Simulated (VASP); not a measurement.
# Cu3Pt (Pmmn) in VASP: relaxation of cell and atoms with r2SCAN

Aim: the relaxation of cell and atoms of Cu3Pt with r2SCAN.

All numbers are computed with VASP 6.6.1; they aren't measurements. Logs are shortened: lines on timing, memory, paths and dates and some standing lists are left out, and cuts for length are marked.

**1. The cell of the first run**

The structure is orthorhombic, space group Pmmn (No. 59). The conventional cell has a = 4.128 Å, b = 5.098 Å, c = 4.460 Å, α = 90.00°, β = 90.00°, γ = 90.00°. Within 3.3 Å of Cu (site symmetry m) lie 8 Cu at 2.54 to 2.57 Å and 4 Pt at 2.54 to 2.57 Å. Within 3.3 Å of Cu (site symmetry mm2) lie 8 Cu at 2.54 to 2.57 Å and 4 Pt at 2.55 Å. Within 3.3 Å of Pt (site symmetry mm2) lie 12 Cu at 2.54 to 2.57 Å.

**2. Relaxation of cell and atoms, r2SCAN**

POSCAR reads:

```
Cu3Pt
1.0
    5.0983976300      0.0000000000      0.0000000000
    0.0000000000      4.1280851900      0.0000000000
    0.0000000000      0.0000000000      4.4600339700
Cu Pt
6 2
Direct
    0.2500000000      0.0000000000      0.8330000000
    0.7500000000      0.0000000000      0.8330000000
    0.7500000000      0.5000000000      0.1670000000
    0.2500000000      0.5000000000      0.1670000000
    0.0000000000      0.5000000000      0.6670000000
    0.5000000000      0.0000000000      0.3330000000
    0.0000000000      0.0000000000      0.3330000000
    0.5000000000      0.5000000000      0.6670000000
```

INCAR.step1 reads:

```
PREC = Accurate ; ENCUT = 600
ISMEAR = 0 ; SIGMA = 0.0976
LREAL = False ; LASPH = True
NELM = 80 ; GGA = PE
ALGO = Normal ; EDIFF = 1E-4
LWAVE = True ; LCHARG = False
```

INCAR.step2 reads:

```
PREC = Accurate ; ENCUT = 600
EDIFF = 1E-6 ; ISMEAR = 0
SIGMA = 0.0976 ; LREAL = False
LASPH = True ; NELM = 80
ALGO = Normal ; ISIF = 3
LWAVE = False ; LCHARG = False
METAGGA = R2SCAN ; LMIXTAU = True
IBRION = 2 ; NSW = 60
EDIFFG = -0.01 ; ISTART = 1
```

KPOINTS reads:

```
regular mesh
0
Gamma
  4 4 4
```

Potentials or basis: VASP PAW PBE potentials, release 64 (Cu, Pt).

Run with:

```console
$ cat potpaw_PBE.64/Cu/POTCAR potpaw_PBE.64/Pt/POTCAR > POTCAR
$ cp INCAR.step1 INCAR
$ mpirun -np 1 vasp_std > vasp.out
$ cp INCAR.step2 INCAR
$ mpirun -np 1 vasp_std > vasp.out
```

OUTCAR:

```text
PREC = Accurate
   ENCUT = 600
   EDIFF = 1E-6
   ISMEAR = 0
   LREAL = False
   LASPH = True
   NELM = 80
   ISIF = 3
   METAGGA = R2SCAN
   IBRION = 2
   NSW = 60
   EDIFFG = -0.01
   ISTART = 1

 ion  position               nearest neighbor table
   1  0.250  0.000  0.833-   5 2.54   8 2.54   5 2.54   8 2.54   4 2.55   4 2.55   2 2.55   2 2.55
                             7 2.57   6 2.57   6 2.57   7 2.57
   2  0.750  0.000  0.833-   5 2.54   8 2.54   5 2.54   8 2.54   3 2.55   3 2.55   1 2.55   1 2.55
                             7 2.57   6 2.57   6 2.57   7 2.57
   3  0.750  0.500  0.167-   6 2.54   7 2.54   6 2.54   7 2.54   2 2.55   2 2.55   4 2.55   4 2.55
                             5 2.57   8 2.57   5 2.57   8 2.57
   4  0.250  0.500  0.167-   6 2.54   7 2.54   6 2.54   7 2.54   1 2.55   1 2.55   3 2.55   3 2.55
                             5 2.57   8 2.57   5 2.57   8 2.57
   5  0.000  0.500  0.667-   1 2.54   2 2.54   1 2.54   2 2.54   7 2.55   7 2.55   8 2.55   8 2.55
                             3 2.57   4 2.57   3 2.57   4 2.57
   6  0.500  0.000  0.333-   3 2.54   4 2.54   3 2.54   4 2.54   8 2.55   8 2.55   7 2.55   7 2.55
                             1 2.57   2 2.57   1 2.57   2 2.57
   7  0.000  0.000  0.333-   3 2.54   4 2.54   3 2.54   4 2.54   5 2.55   5 2.55   6 2.55   6 2.55
                             1 2.57   2 2.57   1 2.57   2 2.57
   8  0.500  0.500  0.667-   1 2.54   2 2.54   1 2.54   2 2.54   6 2.55   6 2.55   5 2.55   5 2.55
                             3 2.57   4 2.57   3 2.57   4 2.57

  LATTYP: Found a simple orthorhombic cell.
 ALAT       =     4.1280851900
 B/A-ratio  =     1.0804122892
 C/A-ratio  =     1.2350514574

  Lattice vectors:

 A1 = (   0.0000000000,   4.1280851900,   0.0000000000)
 A2 = (   0.0000000000,   0.0000000000,   4.4600339700)
 A3 = (   5.0983976300,   0.0000000000,   0.0000000000)

Analysis of symmetry for initial positions (statically):
=====================================================================
 Subroutine PRICEL returns:
 Original cell was already a primitive cell.

 Routine SETGRP: Setting up the symmetry group for a
 simple orthorhombic supercell.

 Subroutine GETGRP returns: Found  8 space group operations
 (whereof  4 operations were pure point group operations)
 out of a pool of  8 trial point group operations.

The static configuration has the point symmetry C_2v.
 The point group associated with its full space group is D_2h.

Analysis of symmetry for dynamics (positions and initial velocities):
=====================================================================
 Subroutine PRICEL returns:
 Original cell was already a primitive cell.

 Routine SETGRP: Setting up the symmetry group for a
 simple orthorhombic supercell.

 Subroutine GETGRP returns: Found  8 space group operations
 (whereof  4 operations were pure point group operations)
 out of a pool of  8 trial point group operations.

The dynamic configuration has the point symmetry C_2v.
 The point group associated with its full space group is D_2h.

 Subroutine INISYM returns: Found  8 space group operations
 (whereof  4 operations are pure point group operations),
 and found     1 'primitive' translations

----------------------------------------------------------------------------------------

                                     Primitive cell

  volume of cell :      93.8686

  direct lattice vectors                    reciprocal lattice vectors
     5.098397630  0.000000000  0.000000000     0.196140057  0.000000000  0.000000000
     0.000000000  4.128085190  0.000000000     0.000000000  0.242243063  0.000000000
     0.000000000  0.000000000  4.460033970     0.000000000  0.000000000  0.224213539

  length of vectors
     5.098397630  4.128085190  4.460033970     0.196140057  0.242243063  0.224213539

  position of ions in fractional coordinates (direct lattice)
     0.250000000  0.000000000  0.833000000
     0.750000000  0.000000000  0.833000000
     0.750000000  0.500000000  0.167000000
     0.250000000  0.500000000  0.167000000
     0.000000000  0.500000000  0.667000000
     0.500000000  0.000000000  0.333000000
     0.000000000  0.000000000  0.333000000
     0.500000000  0.500000000  0.667000000

  ion indices of the primitive-cell ions
   primitive index   ion index
                 1           1
                 2           2
                 3           3
                 4           4
                 5           5
                 6           6
                 7           7
                 8           8

----------------------------------------------------------------------------------------

 KPOINTS: regular mesh

Automatic generation of k-mesh.
 Grid dimensions read from file:
 generate k-points for:    4    4    4

 Generating k-lattice:

  Cartesian coordinates                     Fractional coordinates (reciprocal lattice)
     0.049035014  0.000000000  0.000000000     0.250000000  0.000000000  0.000000000
     0.000000000  0.060560766  0.000000000     0.000000000  0.250000000  0.000000000
     0.000000000  0.000000000  0.056053385     0.000000000  0.000000000  0.250000000

  Length of vectors
     0.049035014  0.060560766  0.056053385

  Shift w.r.t. Gamma in fractional coordinates (k-lattice)
     0.000000000  0.000000000  0.000000000

 Subroutine IBZKPT returns following result:
 ===========================================

 Found     27 irreducible k-points:

 Following reciprocal coordinates:
            Coordinates               Weight
  0.000000  0.000000  0.000000      1.000000
  0.250000  0.000000  0.000000      2.000000
  0.500000  0.000000  0.000000      1.000000
  0.000000  0.250000  0.000000      2.000000
  0.250000  0.250000  0.000000      4.000000
  0.500000  0.250000  0.000000      2.000000
[... 16 lines left out ...]
  0.250000  0.250000  0.500000      4.000000
  0.500000  0.250000  0.500000      2.000000
 [... further k-points ...]
   k-points           NKPTS =     27   k-points in BZ     NKDIM =     27   number of bands    NBANDS=     51
   number of dos      NEDOS =    301   number of ions     NIONS =      8
   total plane-waves  NPLWV =  54432
   dimension x,y,z NGX =    42 NGY =   36 NGZ =   36
   dimension x,y,z NGXF=    84 NGYF=   72 NGZF=   72
   ions per type =               6   2
   NGX,Y,Z   is equivalent  to a cutoff of  13.70, 14.50, 13.42 a.u.
   NGXF,Y,Z  is equivalent  to a cutoff of  27.39, 29.00, 26.84 a.u.
 SYSTEM =  unknown system
   PREC   = accura    normal or accurate (medium, high low for compatibility)
   ISTART =      1    job   : 0-new  1-cont  2-samecut
   ICHARG =      0    charge: 1-file 2-atom 10-const
   ISPIN  =      1    spin polarized calculation?
   LNONCOLLINEAR =      F non collinear calculations
   LSORBIT =      F    spin-orbit coupling
   LASPH  =      T    aspherical Exc in radial PAW
   ENCUT  =  600.0 eV  44.10 Ry    6.64 a.u.  10.18  8.24  8.91*2*pi/ulx,y,z
   NELM   =     80;   NELMIN=  2; NELMDL=  0     # of ELM steps
   EDIFF  = 0.1E-05   stopping-criterion for ELM
   LREAL  =      F    real-space projection
   EDIFFG = -.1E-01   stopping-criterion for IOM
   NSW    =     60    number of steps for IOM
   IBRION =      2    ionic relax: 0-MD 1-quasi-New 2-CG
   NFREE  =      1    steps in history (QN), initial steepest desc. (CG)
   ISIF   =      3    stress and relaxation
   ISYM   =      2    0-nonsym 1-usesym 2-fastsym
   POTIM  = 0.5000    time-step for ionic-motion
   TEBEG  =    0.0;   TEEND  =   0.0 temperature during run
   PSTRESS=    0.0 pullay stress
   NELECT =      86.0000    total number of electrons
   NUPDOWN=      -1.0000    fix difference up-down
   EMIN   =  10.00;   EMAX   =-10.00  energy-range for DOS
   EFERMI =   0.00;   METHOD = LEGACY
   ISMEAR =     0;   SIGMA  =   0.10  broadening in eV -4-tet -1-fermi 0-gaus
   EFERMI_NEDOS =   21; number of points for ismear=-14 and -15
   IALGO  =     38    algorithm
   IMIX   =      4    mixing-type and parameters
     AMIX     =   0.40;   BMIX     =  1.00
     AMIX_MAG =   1.60;   BMIX_MAG =  1.00
  volume/ion in A,a.u.               =      11.73        79.18
  Fermi-wavevector in a.u.,A,eV,Ry     =   1.590013  3.004690 34.397472  2.528143
  Thomas-Fermi vector in A             =   2.688774
   LORBIT       =      0    0 simple, 1 ext, 2 COOP (PROOUT), +10 PAW based schemes
   METAGGA = R2SCAN    functional components
   LHFCALC =     F    Hartree Fock is set to
   AEXX    =    0.0000 exact exchange contribution
   IVDW    =     0    specifies the selected vdW correction
   LEPSILON=     F    determine dielectric tensor
   LRPA    =     F    only Hartree local field effects (RPA)
 conjugate gradient relaxation of ions
 non-spin polarized calculation
 Gauss-broadening in eV      SIGMA  =   0.10
  energy-cutoff  :      600.00
  volume of cell :       93.87
 maximum number of plane-waves:      3168
 NGX is ok and might be reduce to    42
   NGX = 21   NGY = 17   NGZ = 17

--------------------------------------- Ionic step        1  -------------------------------------------

 number of electron      86.0000038 magnetization

 Free energy of the ion-electron system (eV)
  ---------------------------------------------------
  ext. energy  EPLUGINS =         0.00000000
  ---------------------------------------------------
  free energy    TOTEN  =      -168.74029371 eV

  energy without entropy =     -168.72721568  energy(sigma->0) =     -168.73375470

------------------------ aborting loop because EDIFF is reached ----------------------------------------

  FORCE on cell =-STRESS in cart. coord.  units (eV):
  Direction    XX          YY          ZZ          XY          YZ          ZX
  --------------------------------------------------------------------------------------
  -------------------------------------------------------------------------------------
  Total        8.7412197     11.3093106      8.0003299      0.0000000      0.0000000      0.0000000
  in kB      149.1976885    193.0306144    136.5519659      0.0000000      0.0000000      0.0000000
  external PRESSURE =     159.5934229 kB  Pullay stress =       0.0000000 kB
[... 107 lines left out ...]
  FREE ENERGIE OF THE ION-ELECTRON SYSTEM (eV)
  ---------------------------------------------------
  free  energy   TOTEN  =      -169.0797113205 eV

  energy  without entropy=     -169.0668615826  energy(sigma->0) =     -169.07328645

[... ionic steps 4 to 11 ...]

--------------------------------------- Ionic step       12  -------------------------------------------

 number of electron      85.9999991 magnetization

------------------------ aborting loop because EDIFF is reached ----------------------------------------

  FORCE on cell =-STRESS in cart. coord.  units (eV):
  Direction    XX          YY          ZZ          XY          YZ          ZX
  --------------------------------------------------------------------------------------
  -------------------------------------------------------------------------------------
  Total        0.0108919     -0.0323691      0.0039477      0.0000000      0.0000000      0.0000000
  in kB        0.1734081     -0.5153430      0.0628501      0.0000000      0.0000000      0.0000000
  external PRESSURE =      -0.0930283 kB  Pullay stress =       0.0000000 kB
[... 69 lines left out ...]
  energy  without entropy=     -169.0789829658  energy(sigma->0) =     -169.08526275

--------------------------------------- Ionic step       14  -------------------------------------------

 number of electron      85.9999992 magnetization

 Free energy of the ion-electron system (eV)
  ---------------------------------------------------
  ext. energy  EPLUGINS =         0.00000000
  ---------------------------------------------------
  free energy    TOTEN  =      -169.09154738 eV

  energy without entropy =     -169.07901317  energy(sigma->0) =     -169.08528027

 E-fermi :   8.1824     XC(G=0): -13.9820

 val. band max:        8.1592710788   @ k =   0.0000   0.0000   0.0000
 cond. band min:       8.2290616431   @ k =   0.5000   0.5000   0.5000
 fundamental gap:      0.0697905643
 Fermi energy:         8.1823751818

 k-point     1 :       0.0000    0.0000    0.0000
  band No.  band energies     occupation
      1      -1.3739      2.00000
      2       2.4334      2.00000
      3       2.7728      2.00000
      4       3.2345      2.00000
      5       3.3214      2.00000
      6       3.4756      2.00000
[... 1285 lines left out ...]
     50      17.4373      0.00000
     51      18.1847      0.00000

 [... further k-points ...]

------------------------ aborting loop because EDIFF is reached ----------------------------------------

  FORCE on cell =-STRESS in cart. coord.  units (eV):
  Direction    XX          YY          ZZ          XY          YZ          ZX
  --------------------------------------------------------------------------------------
  -------------------------------------------------------------------------------------
  Total        0.0425143      0.0258755      0.0455059      0.0000000      0.0000000      0.0000000
  in kB        0.6770427      0.4120686      0.7246837      0.0000000      0.0000000      0.0000000
  external PRESSURE =       0.6045984 kB  Pullay stress =       0.0000000 kB
[... 23 lines left out ...]
  FREE ENERGIE OF THE ION-ELECTRON SYSTEM (eV)
  ---------------------------------------------------
  free  energy   TOTEN  =      -169.0915473759 eV

  energy  without entropy=     -169.0790131720  energy(sigma->0) =     -169.08528027

 reached required accuracy - stopping structural energy minimisation
```

Wall time 2.7 h (1 thread of Oxide Virtual Turin-like, shared host); peak memory 0.3 GiB.

Results:

```yaml
Free_energy: -169.0915 eV
Relaxed_volume: 12.58 Å³/atom
Relaxed_cell: a = 5.203 Å, b = 4.281 Å, c = 4.517 Å, α = 90.00°, β = 90.00°, γ = 90.00°
Space_group_after_relaxing_to_0.1_Å: Pmmn (No. 59)
Energy_gained_by_relaxing: 43.9 meV/atom
Ionic_steps: 14
Pressure_after_relaxing: 0.1 GPa
Largest_force_after_relaxing: 0.010 eV/Å
Band_gap_on_the_k_mesh: zero (bands 43 and 44 overlap by 3.31 eV)
```

Forces on the atoms (eV/Å):
```
Cu  -0.002  0.000 -0.003
Cu   0.002  0.000 -0.003
Cu  -0.002  0.000  0.003
Cu   0.002  0.000  0.003
Cu   0.000  0.000  0.006
Cu   0.000  0.000 -0.006
Pt   0.000  0.000  0.010
Pt   0.000  0.000 -0.010
```

Step by step:
| step | energy change (eV) | largest force (eV/Å) | pressure (GPa) | volume (Å³) |
| --- | --- | --- | --- | --- |
| 1 | 0.0000 | 0.4296 | 15.96 | 93.87 |
| 2 | 0.1252 | 0.1156 | -13.73 | 110.65 |
| 3 | -0.3394 | 0.1201 | -0.58 | 101.02 |
| 4 | -0.3396 | 0.1245 | -0.34 | 100.87 |
| 5 | -0.3394 | 0.1291 | -0.07 | 100.73 |
| 6 | -0.3479 | 0.0755 | 0.12 | 100.57 |
| 7 | -0.3492 | 0.0727 | 0.34 | 100.46 |
| 8 | -0.3492 | 0.0720 | 0.35 | 100.47 |
| 9 | -0.3504 | 0.0426 | -0.34 | 100.84 |
| 10 | -0.3504 | 0.0423 | -0.35 | 100.84 |
| 11 | -0.3512 | 0.0160 | -0.02 | 100.68 |
| 12 | -0.3512 | 0.0171 | -0.01 | 100.63 |
| 13 | -0.3512 | 0.0110 | 0.06 | 100.62 |
| 14 | -0.3513 | 0.0095 | 0.06 | 100.61 |

Final structure:
```
Cu Pt
1.0
     5.20332    0.00000    0.00000
     0.00000    4.28089    0.00000
     0.00000    0.00000    4.51664
Cu Pt
6 2
Direct
  0.25293 0.00000 0.83585
  0.74707 0.00000 0.83585
  0.75293 0.50000 0.16415
  0.24707 0.50000 0.16415
  0.00000 0.50000 0.67229
  0.50000 0.00000 0.32771
  0.00000 0.00000 0.33220
  0.50000 0.50000 0.66780
```

Levels at points of the mesh, in eV from the Fermi level:
```tsv
k point	band 41	band 42	band 43	band 44	band 45	band 46
(0.00, 0.00, 0.00)	-0.51	-0.45	-0.02	0.90	1.12	2.91
(0.50, 0.00, 0.00)	-0.88	-0.88	2.73	2.73	3.37	3.37
(0.00, 0.50, 0.00)	-0.60	-0.60	1.18	1.18	2.09	2.09
(0.50, 0.50, 0.00)	-0.78	-0.78	-0.58	-0.58	4.13	4.13
(0.00, 0.00, 0.50)	-0.62	-0.49	1.01	1.29	2.60	2.89
(0.50, 0.00, 0.50)	-0.73	-0.73	-0.51	-0.51	5.29	5.29
(0.00, 0.50, 0.50)	-0.57	-0.57	-0.42	-0.42	1.16	1.16
(0.50, 0.50, 0.50)	-0.34	-0.34	-0.24	-0.24	0.05	0.05
```

Caveat: the k points lie up to 0.37 Å⁻¹ apart in the final cell, too coarse for converged energies and pressures of a metal; the PAW data sets were made with another functional, which shifts forces and pressure a little; spin-orbit coupling is left out, which moves the levels of the heavy elements.

The gap in the log of VASP goes by the Fermi energy; the results here count the filled bands.